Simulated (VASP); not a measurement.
Method: PBE GGA, VASP's PBE PAW potentials (set 64) (plane waves; VASP).

A VASP calculation is set up with these files.

INCAR:
```
SYSTEM = NbC
PREC = Accurate
ENCUT = 620
EDIFF = 1E-6
NELM = 100
ALGO = Normal
LREAL = .FALSE.
LASPH = .TRUE.
ISMEAR = 1
SIGMA = 0.1
GGA = PE
LMAXMIX = 4
LWAVE = .FALSE.
LCHARG = .FALSE.
IBRION = 2
ISIF = 3
NSW = 40
EDIFFG = -0.02
PSTRESS = 300
```

KPOINTS:
```
Automatic mesh
0
Gamma
14 14 14
0 0 0
```

File POSCAR:
```
NbC
1.0
  0.0000000000   2.1975592127   2.1975592127
  2.1975592127   0.0000000000   2.1975592127
  2.1975592127   2.1975592127   0.0000000000
Nb C
1 1
Cartesian
  0.0000000000   0.0000000000   0.0000000000
  2.1975592127   2.1975592127   2.1975592127
```

POTCAR, in this order: Nb_sv C (PBE.64 set). Program: vasp_std.

Output of the run:

File OSZICAR:
```
       N       E                     dE             d eps       ncg     rms          rms(c)
DAV:   1     0.172149465404E+03    0.17215E+03   -0.10312E+04  2504   0.163E+03
DAV:   2    -0.124984650880E+02   -0.18465E+03   -0.17701E+03  2728   0.534E+02
DAV:   3    -0.234627360872E+02   -0.10964E+02   -0.10265E+02  3604   0.105E+02
DAV:   4    -0.241691739196E+02   -0.70644E+00   -0.70044E+00  3848   0.266E+01
DAV:   5    -0.241993401108E+02   -0.30166E-01   -0.29725E-01  3772   0.432E+00    0.139E+01
DAV:   6    -0.205563111679E+02    0.36430E+01   -0.18291E+01  3856   0.390E+01    0.399E+00
DAV:   7    -0.204693593690E+02    0.86952E-01   -0.60836E-01  3412   0.880E+00    0.252E+00
DAV:   8    -0.204712852855E+02   -0.19259E-02   -0.10635E-01  3316   0.353E+00    0.649E-01
DAV:   9    -0.204686829208E+02    0.26024E-02   -0.25745E-02  3496   0.117E+00    0.317E-01
DAV:  10    -0.204689287335E+02   -0.24581E-03   -0.15419E-03  3588   0.518E-01    0.118E-01
DAV:  11    -0.204688265734E+02    0.10216E-03   -0.63905E-04  3236   0.196E-01    0.245E-02
DAV:  12    -0.204688265060E+02    0.67412E-07   -0.30294E-05  3676   0.787E-02    0.801E-03
DAV:  13    -0.204688261941E+02    0.31188E-06   -0.19279E-06  2536   0.123E-02
   1 F= -.16494510E+02 E0= -.16494206E+02  d E =-.164945E+02
       N       E                     dE             d eps       ncg     rms          rms(c)
DAV:   1    -0.211074542082E+02   -0.63863E+00   -0.40395E+01  2592   0.104E+02    0.104E+01
DAV:   2    -0.201020885292E+02    0.10054E+01   -0.28418E+00  3032   0.273E+01    0.332E+00
DAV:   3    -0.199193553761E+02    0.18273E+00   -0.10528E+00  4000   0.111E+01    0.156E+00
DAV:   4    -0.199424129712E+02   -0.23058E-01   -0.53117E-02  3176   0.222E+00    0.763E-01
DAV:   5    -0.199540138402E+02   -0.11601E-01   -0.39937E-02  4232   0.179E+00    0.761E-01
DAV:   6    -0.199635617489E+02   -0.95479E-02   -0.16365E-02  4608   0.120E+00    0.214E-01
DAV:   7    -0.199631992232E+02    0.36253E-03   -0.23279E-03  3824   0.513E-01    0.669E-02
DAV:   8    -0.199631512793E+02    0.47944E-04   -0.14019E-04  3832   0.152E-01    0.164E-02
DAV:   9    -0.199631495868E+02    0.16925E-05   -0.16465E-05  4160   0.254E-02    0.849E-03
DAV:  10    -0.199631476801E+02    0.19067E-05   -0.48946E-06  3480   0.236E-02    0.713E-04
DAV:  11    -0.199631476885E+02   -0.83462E-08   -0.12428E-07  1476   0.417E-03
   2 F= -.16359559E+02 E0= -.16359270E+02  d E =0.134951E+00
       N       E                     dE             d eps       ncg     rms          rms(c)
DAV:   1    -0.209670246667E+02   -0.10039E+01   -0.22016E+01  2632   0.786E+01    0.663E+00
DAV:   2    -0.204945299762E+02    0.47249E+00   -0.21383E+00  3228   0.224E+01    0.261E+00
DAV:   3    -0.203731209686E+02    0.12141E+00   -0.35838E-01  4264   0.663E+00    0.598E-01
DAV:   4    -0.203788938234E+02   -0.57729E-02   -0.58728E-02  4312   0.208E+00    0.578E-01
DAV:   5    -0.203875385229E+02   -0.86447E-02   -0.88431E-03  4564   0.745E-01    0.262E-01
DAV:   6    -0.203903309359E+02   -0.27924E-02   -0.92807E-03  4548   0.850E-01    0.493E-02
DAV:   7    -0.203903831102E+02   -0.52174E-04   -0.52870E-04  2984   0.218E-01    0.362E-02
DAV:   8    -0.203903655965E+02    0.17514E-04   -0.80968E-05  3924   0.108E-01    0.328E-02
DAV:   9    -0.203903798938E+02   -0.14297E-04   -0.15263E-05  3188   0.481E-02    0.561E-03
DAV:  10    -0.203903804020E+02   -0.50824E-06   -0.13050E-06  2164   0.120E-02
   3 F= -.16511127E+02 E0= -.16510821E+02  d E =-.166171E-01
```

OUTCAR:
```
------------------------ aborting loop because EDIFF is reached ----------------------------------------
  FORCE on cell =-STRESS in cart. coord.  units (eV):
  Direction    XX          YY          ZZ          XY          YZ          ZX
  --------------------------------------------------------------------------------------
  Total        3.8399630      3.8399630      3.8399630      0.0000000     -0.0000000      0.0000000
  in kB      296.9615018    296.9615018    296.9615018      0.0000000     -0.0000000      0.0000000
  external PRESSURE =      -3.0384982 kB  Pullay stress =     300.0000000 kB
  volume of cell :       20.72
      direct lattice vectors                 reciprocal lattice vectors
     0.000000000  2.179896253  2.179896253    -0.229368714  0.229368714  0.229368714
     2.179896253  0.000000000  2.179896253     0.229368714 -0.229368714  0.229368714
     2.179896253  2.179896253 -0.000000000     0.229368714  0.229368714 -0.229368714
  FREE ENERGIE OF THE ION-ELECTRON SYSTEM (eV)
  ---------------------------------------------------
  free  energy   TOTEN  =       -20.3903804020 eV

  energy  without entropy=      -20.3894624923  energy(sigma->0) =      -20.39007443
  enthalpy is  TOTEN    =       -16.5111270637 eV   P V=        3.8792533383

 reached required accuracy - stopping structural energy minimisation
```
(Selected blocks of OUTCAR.)

File CONTCAR:
```
NbC
   1.00000000000000
     0.0000000000000000    2.1798962528554400    2.1798962528554400
     2.1798962528554400    0.0000000000000000    2.1798962528554400
     2.1798962528554400    2.1798962528554400   -0.0000000000000000
  Nb              C
     1     1
Direct
     0.0000000000000000    0.0000000000000000    0.0000000000000000
     0.5000000000000000    0.5000000000000000    0.5000000000000000
```

Energy and stress use the plane-wave basis of the starting cell.

The compound is NbC in the rock salt structure. This run relaxes it under an external pressure of 30 GPa. Symmetry was kept, so distortions that lower it aren't found. The electron count is odd and the run is not spin-polarised, which forces a metal.
